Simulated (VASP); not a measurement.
Level of theory: PBE GGA, VASP's PBE PAW potentials (set 64) (plane waves; VASP).

The input files of a VASP run:

INCAR:
```
GGA = PE   ! PBE
IBRION = 6   ! finite differences
SYSTEM = EuO
POTIM = 0.015   ! step
ISIF = 3   ! ions, shape and volume
NELM = 100   ! most electronic steps
LMAXMIX = 6
LREAL = .FALSE.
NFREE = 2
EDIFF = 1E-7   ! SCF stop (eV)
PREC = Accurate
ALGO = Normal   ! blocked Davidson
LWAVE = .FALSE.
LASPH = .TRUE.
ENCUT = 650   ! plane-wave cut-off (eV)
NSW = 1   ! most ionic steps
ISMEAR = 0   ! Gaussian
LCHARG = .FALSE.
SIGMA = 0.05
```

**KPOINTS**
```
Automatic mesh
0
Gamma
8 8 8
0 0 0
```

File POSCAR:
```
EuO
1
    0.0000000000     2.4888842370     2.4888842370
    2.4888842370     0.0000000000     2.4888842370
    2.4888842370     2.4888842370     0.0000000000
Eu O
1 1
Direct
  0.0000000000   0.0000000000   0.0000000000
  0.5000000000   0.5000000000   0.5000000000
```

POTCAR, in this order: Eu_2 O (PBE.64 set). Program: vasp_std.

The resulting files:

OUTCAR:
```


   1 f  =    5.366381 THz    33.717964 2PiTHz  179.003189 cm-1    22.193557 meV

   2 f  =    5.366381 THz    33.717964 2PiTHz  179.003189 cm-1    22.193557 meV

   3 f  =    5.366381 THz    33.717964 2PiTHz  179.003189 cm-1    22.193557 meV

   4 f/i=    0.001643 THz     0.010321 2PiTHz    0.054794 cm-1     0.006794 meV

   5 f/i=    0.001643 THz     0.010321 2PiTHz    0.054794 cm-1     0.006794 meV

   6 f/i=    0.001643 THz     0.010321 2PiTHz    0.054794 cm-1     0.006794 meV

 ELASTIC MODULI CONTR FROM IONIC RELAXATION (kBar)
 Direction    XX          YY          ZZ          XY          YZ          ZX
 --------------------------------------------------------------------------------
 XX           0.0000      0.0000      0.0000      0.0000      0.0000      0.0000
 YY           0.0000      0.0000      0.0000      0.0000      0.0000      0.0000
 ZZ           0.0000      0.0000      0.0000      0.0000      0.0000      0.0000
 XY           0.0000      0.0000      0.0000      0.0000      0.0000      0.0000
 YZ           0.0000      0.0000      0.0000      0.0000      0.0000      0.0000
 ZX           0.0000      0.0000      0.0000      0.0000      0.0000      0.0000
 --------------------------------------------------------------------------------

 TOTAL ELASTIC MODULI (kBar)
 Direction    XX          YY          ZZ          XY          YZ          ZX
 --------------------------------------------------------------------------------
 XX        2410.4683    501.1632    501.1632      0.0000     -0.0000     -0.0000
 YY         501.1632   2410.4683    501.1632      0.0000     -0.0000     -0.0000
 ZZ         501.1632    501.1632   2410.4683      0.0000      0.0000      0.0000
 XY           0.0000      0.0000      0.0000    594.6179      0.0000      0.0000
 YZ          -0.0000     -0.0000      0.0000      0.0000    594.6179      0.0000
 ZX          -0.0000     -0.0000      0.0000      0.0000      0.0000    594.6179
 --------------------------------------------------------------------------------
```
(Selected blocks of OUTCAR.)

The 4f electrons are frozen in the core of the lanthanide potential, so 4f levels, which can set the real gap, and their magnetism are missing.

The compound is EuO in the rock salt structure. It was relaxed first, which changed the volume by -9 %.
